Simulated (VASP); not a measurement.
VASP ran on this input.

**INCAR**
```
SYSTEM = HgS
PREC = Accurate
ENCUT = 400
EDIFF = 1E-6
NELM = 100
ALGO = Normal
LREAL = .FALSE.
LASPH = .TRUE.
ISMEAR = 0
SIGMA = 0.05
GGA = PE
LMAXMIX = 6
LWAVE = .FALSE.
LCHARG = .FALSE.
ISIF = 2
IBRION = 0
NSW = 3
TEBEG = 300
```

**POSCAR**
```
HgS
1
    0.0000000000     2.9835000000     2.9835000000
    2.9835000000     0.0000000000     2.9835000000
    2.9835000000     2.9835000000     0.0000000000
Hg S
1 1
Direct
  0.0000000000   0.0000000000   0.0000000000
  0.2500000000   0.2500000000   0.2500000000
```

File KPOINTS:
```
Automatic mesh
0
Gamma
6 6 6
0 0 0
```

POTCAR, in this order: Hg S (PBE.64 set). Program: vasp_std.

The resulting files:

### Question
From input and log, find the fault in this run and mend it.

### Answer
The cause: molecular dynamics (IBRION = 0) was asked for without POTIM. VASP stops with an error: Fatal error! IBRION=0, but no entry for POTIM on file INCAR. MUST be specified! ----> I REFUSE TO CONTINUE WITH THIS SICK JOB ... BYE!!! <---- To mend it, set POTIM to the time step in fs (1 to 2 fs suits most solids). The plain static run on this cell (PBE GGA, plane waves, VASP's PBE PAW potentials (set 64)) converges, and its OSZICAR ends with
```
   1 F= -.45478420E+01 E0= -.45476634E+01  d E =-.357089E-03
```

The compound is HgS in the zinc blende structure, metacinnabar; cinnabar is the stable form. The cell was not relaxed at this level.
